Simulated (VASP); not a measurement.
OSZICAR of a VASP run on La₃₆O₅₃:

OSZICAR:
```
...
DAV:   1    -0.760314418547E+03    0.30144E-02   -0.54500E-01   992   0.119E+00    0.117E-01
RMM:   2    -0.760316496733E+03   -0.20782E-02   -0.21928E-02  1058   0.546E-01    0.386E-02
RMM:   3    -0.760317338789E+03   -0.84206E-03   -0.79220E-03  1205   0.168E-01    0.463E-02
RMM:   4    -0.760317415705E+03   -0.76916E-04   -0.10874E-03  1210   0.478E-02    0.449E-02
RMM:   5    -0.760317392358E+03    0.23348E-04   -0.24610E-04  1055   0.259E-02    0.346E-02
RMM:   6    -0.760317407895E+03   -0.15537E-04   -0.72725E-04  1238   0.536E-02    0.214E-02
RMM:   7    -0.760317402757E+03    0.51382E-05   -0.80542E-05   776   0.153E-02
  18 F= -.76031740E+03 E0= -.76031740E+03  d E =-.615413E-02
       N       E                     dE             d eps       ncg     rms          rms(c)
DAV:   1    -0.760316773032E+03    0.63486E-03   -0.13547E-01  1024   0.589E-01    0.567E-02
RMM:   2    -0.760317249609E+03   -0.47658E-03   -0.51982E-03  1053   0.267E-01    0.212E-02
RMM:   3    -0.760317442477E+03   -0.19287E-03   -0.18792E-03  1138   0.830E-02    0.217E-02
RMM:   4    -0.760317457257E+03   -0.14779E-04   -0.22953E-04  1041   0.239E-02    0.188E-02
RMM:   5    -0.760317445441E+03    0.11816E-04   -0.58190E-05   671   0.232E-02    0.645E-03
RMM:   6    -0.760317455608E+03   -0.10167E-04   -0.92692E-05   798   0.184E-02    0.930E-03
RMM:   7    -0.760317452782E+03    0.28257E-05   -0.15078E-05   509   0.209E-02
  19 F= -.76031745E+03 E0= -.76031745E+03  d E =-.620416E-02
       N       E                     dE             d eps       ncg     rms          rms(c)
DAV:   1    -0.760310088791E+03    0.73668E-02   -0.16086E+00   968   0.213E+00    0.210E-01
RMM:   2    -0.760316744284E+03   -0.66555E-02   -0.71787E-02  1085   0.985E-01    0.683E-02
RMM:   3    -0.760319587421E+03   -0.28431E-02   -0.26807E-02  1227   0.300E-01    0.881E-02
RMM:   4    -0.760319886058E+03   -0.29864E-03   -0.38961E-03  1333   0.895E-02    0.867E-02
RMM:   5    -0.760319838696E+03    0.47362E-04   -0.10066E-03  1351   0.477E-02    0.670E-02
RMM:   6    -0.760319942166E+03   -0.10347E-03   -0.24802E-03  1284   0.952E-02    0.456E-02
RMM:   7    -0.760319880687E+03    0.61479E-04   -0.34049E-04  1215   0.293E-02    0.403E-02
RMM:   8    -0.760319841159E+03    0.39529E-04   -0.72420E-04  1241   0.564E-02    0.194E-02
RMM:   9    -0.760319844993E+03   -0.38340E-05   -0.99887E-05   857   0.174E-02
  20 F= -.76031984E+03 E0= -.76031984E+03  d E =-.239221E-02
       N       E                     dE             d eps       ncg     rms          rms(c)
DAV:   1    -0.760319399853E+03    0.44131E-03   -0.13994E-01  1040   0.628E-01    0.621E-02
RMM:   2    -0.760320016777E+03   -0.61692E-03   -0.64916E-03  1074   0.301E-01    0.215E-02
RMM:   3    -0.760320267319E+03   -0.25054E-03   -0.23421E-03  1253   0.920E-02    0.254E-02
RMM:   4    -0.760320299024E+03   -0.31705E-04   -0.38048E-04  1207   0.326E-02    0.259E-02
RMM:   5    -0.760320309252E+03   -0.10228E-04   -0.14481E-04   981   0.207E-02    0.255E-02
RMM:   6    -0.760320314194E+03   -0.49421E-05   -0.68635E-05   774   0.195E-02
  21 F= -.76032031E+03 E0= -.76032031E+03  d E =-.286141E-02
       N       E                     dE             d eps       ncg     rms          rms(c)
DAV:   1    -0.760317410065E+03    0.28992E-02   -0.56086E-01   976   0.126E+00    0.118E-01
RMM:   2    -0.760319851879E+03   -0.24418E-02   -0.25988E-02  1094   0.579E-01    0.467E-02
RMM:   3    -0.760320760687E+03   -0.90881E-03   -0.86007E-03  1263   0.169E-01    0.560E-02
RMM:   4    -0.760320870458E+03   -0.10977E-03   -0.13907E-03  1338   0.547E-02    0.556E-02
RMM:   5    -0.760320864334E+03    0.61239E-05   -0.44459E-04  1229   0.320E-02    0.437E-02
RMM:   6    -0.760320995154E+03   -0.13082E-03   -0.15882E-03  1336   0.767E-02    0.462E-02
RMM:   7    -0.760320894379E+03    0.10078E-03   -0.23400E-04  1117   0.274E-02    0.269E-02
RMM:   8    -0.760320887443E+03    0.69357E-05   -0.46751E-04  1191   0.412E-02    0.150E-02
RMM:   9    -0.760320889923E+03   -0.24802E-05   -0.78566E-05   749   0.160E-02
  22 F= -.76032089E+03 E0= -.76032089E+03  d E =-.343714E-02
       N       E                     dE             d eps       ncg     rms          rms(c)
DAV:   1    -0.760317131694E+03    0.37557E-02   -0.83599E-01   968   0.156E+00    0.158E-01
RMM:   2    -0.760320830939E+03   -0.36992E-02   -0.40697E-02  1100   0.732E-01    0.528E-02
RMM:   3    -0.760322313495E+03   -0.14826E-02   -0.14197E-02  1254   0.217E-01    0.670E-02
RMM:   4    -0.760322460763E+03   -0.14727E-03   -0.21422E-03  1335   0.684E-02    0.622E-02
RMM:   5    -0.760322424396E+03    0.36367E-04   -0.88474E-04  1283   0.512E-02    0.266E-02
RMM:   6    -0.760322491422E+03   -0.67026E-04   -0.65625E-04  1268   0.439E-02    0.279E-02
RMM:   7    -0.760322462741E+03    0.28681E-04   -0.31631E-04  1148   0.332E-02    0.959E-03
RMM:   8    -0.760322487209E+03   -0.24468E-04   -0.23203E-04  1039   0.288E-02    0.155E-02
RMM:   9    -0.760322485121E+03    0.20886E-05   -0.78022E-05   766   0.200E-02
  23 F= -.76032249E+03 E0= -.76032249E+03  d E =-.159520E-02
       N       E                     dE             d eps       ncg     rms          rms(c)
DAV:   1    -0.760322410824E+03    0.76385E-04   -0.42420E-02  1080   0.350E-01    0.362E-02
RMM:   2    -0.760322605652E+03   -0.19483E-03   -0.21265E-03  1090   0.161E-01    0.126E-02
RMM:   3    -0.760322684567E+03   -0.78915E-04   -0.76972E-04  1230   0.505E-02    0.142E-02
RMM:   4    -0.760322695715E+03   -0.11148E-04   -0.13478E-04  1030   0.220E-02    0.132E-02
RMM:   5    -0.760322697705E+03   -0.19897E-05   -0.65595E-05   773   0.212E-02
  24 F= -.76032270E+03 E0= -.76032270E+03  d E =-.180778E-02
       N       E                     dE             d eps       ncg     rms          rms(c)
DAV:   1    -0.760321853648E+03    0.84207E-03   -0.16863E-01   984   0.698E-01    0.738E-02
RMM:   2    -0.760322596476E+03   -0.74283E-03   -0.83555E-03  1103   0.323E-01    0.241E-02
RMM:   3    -0.760322902925E+03   -0.30645E-03   -0.29713E-03  1263   0.978E-02    0.292E-02
RMM:   4    -0.760322937229E+03   -0.34304E-04   -0.48000E-04  1252   0.339E-02    0.264E-02
RMM:   5    -0.760322935073E+03    0.21557E-05   -0.19667E-04  1064   0.273E-02    0.103E-02
RMM:   6    -0.760322947543E+03   -0.12470E-04   -0.12121E-04   982   0.231E-02    0.860E-03
RMM:   7    -0.760322948385E+03   -0.84254E-06   -0.61907E-05   740   0.222E-02
  25 F= -.76032295E+03 E0= -.76032295E+03  d E =-.205846E-02
       N       E                     dE             d eps       ncg     rms          rms(c)
DAV:   1    -0.760320237789E+03    0.27098E-02   -0.62377E-01   960   0.132E+00    0.130E-01
RMM:   2    -0.760322957766E+03   -0.27200E-02   -0.29141E-02  1105   0.597E-01    0.401E-02
RMM:   3    -0.760323896929E+03   -0.93916E-03   -0.88946E-03  1253   0.171E-01    0.510E-02
RMM:   4    -0.760324007219E+03   -0.11029E-03   -0.14319E-03  1322   0.562E-02    0.500E-02
RMM:   5    -0.760323988385E+03    0.18834E-04   -0.47448E-04  1236   0.356E-02    0.312E-02
RMM:   6    -0.760324064977E+03   -0.76592E-04   -0.90912E-04  1288   0.579E-02    0.344E-02
RMM:   7    -0.760324007793E+03    0.57184E-04   -0.22593E-04  1115   0.271E-02    0.150E-02
RMM:   8    -0.760324022995E+03   -0.15203E-04   -0.27520E-04  1139   0.297E-02    0.142E-02
RMM:   9    -0.760324022710E+03    0.28544E-06   -0.73535E-05   714   0.161E-02
  26 F= -.76032402E+03 E0= -.76032402E+03  d E =-.107432E-02
       N       E                     dE             d eps       ncg     rms          rms(c)
DAV:   1    -0.760323845661E+03    0.17733E-03   -0.70600E-02  1000   0.443E-01    0.439E-02
RMM:   2    -0.760324170058E+03   -0.32440E-03   -0.34439E-03  1118   0.195E-01    0.133E-02
RMM:   3    -0.760324268337E+03   -0.98278E-04   -0.93552E-04  1227   0.548E-02    0.166E-02
RMM:   4    -0.760324281751E+03   -0.13414E-04   -0.16261E-04  1029   0.230E-02    0.162E-02
RMM:   5    -0.760324283593E+03   -0.18419E-05   -0.74380E-05   795   0.207E-02
  27 F= -.76032428E+03 E0= -.76032428E+03  d E =-.133521E-02
       N       E                     dE             d eps       ncg     rms          rms(c)
DAV:   1    -0.760322992991E+03    0.12888E-02   -0.27931E-01   968   0.881E-01    0.900E-02
RMM:   2    -0.760324154581E+03   -0.11616E-02   -0.12898E-02  1111   0.392E-01    0.280E-02
RMM:   3    -0.760324583455E+03   -0.42887E-03   -0.41559E-03  1251   0.114E-01    0.322E-02
RMM:   4    -0.760324635801E+03   -0.52347E-04   -0.67448E-04  1292   0.397E-02    0.295E-02
RMM:   5    -0.760324633589E+03    0.22125E-05   -0.26510E-04  1136   0.293E-02    0.125E-02
RMM:   6    -0.760324653929E+03   -0.20340E-04   -0.19930E-04  1141   0.282E-02    0.128E-02
RMM:   7    -0.760324651918E+03    0.20105E-05   -0.85820E-05   788   0.203E-02
  28 F= -.76032465E+03 E0= -.76032465E+03  d E =-.170353E-02
       N       E                     dE             d eps       ncg     rms          rms(c)
DAV:   1    -0.760323962003E+03    0.69193E-03   -0.24659E-01   968   0.793E-01    0.780E-02
RMM:   2    -0.760324908707E+03   -0.94670E-03   -0.10119E-02  1103   0.333E-01    0.233E-02
RMM:   3    -0.760325217536E+03   -0.30883E-03   -0.30278E-03  1240   0.945E-02    0.288E-02
RMM:   4    -0.760325253426E+03   -0.35891E-04   -0.48108E-04  1194   0.335E-02    0.266E-02
RMM:   5    -0.760325247655E+03    0.57706E-05   -0.18317E-04   973   0.270E-02    0.106E-02
RMM:   6    -0.760325263871E+03   -0.16216E-04   -0.17024E-04  1077   0.253E-02    0.111E-02
RMM:   7    -0.760325261931E+03    0.19399E-05   -0.61960E-05   724   0.209E-02
  29 F= -.76032526E+03 E0= -.76032526E+03  d E =-.610013E-03
```

**Question.** Which electronic solver shows in the log?

**Answer.** It is blocked Davidson (ALGO = Normal, or the opening steps of other solvers) and then RMM-DIIS (ALGO = Fast or VeryFast). The INCAR had ALGO = Fast.

**Question.** Can the final energy be trusted as converged?

**Answer.** The calculation finished, and its last ionic step met the thresholds, though an earlier step ran out of electronic iterations (NELM) before converging. It stopped with EDIFF = 1E-5, NELM = 100, NSW = 120 and EDIFFG = -0.03 after 29 ionic steps (PBE GGA, plane waves, VASP's PBE PAW potentials (set 64)).  The cell is charged, with a uniform compensating background. The supercell is sampled at Γ alone, which is coarse: total energies, pressure and levels can be off, energies of defects by several tenths of an eV.

The cell is a supercell of hexagonal La₂O₃ (P-3m1) with one oxygen vacancy (vac_O2), charge +2. The run is not spin-polarised, so no state with unpaired spins was tried.
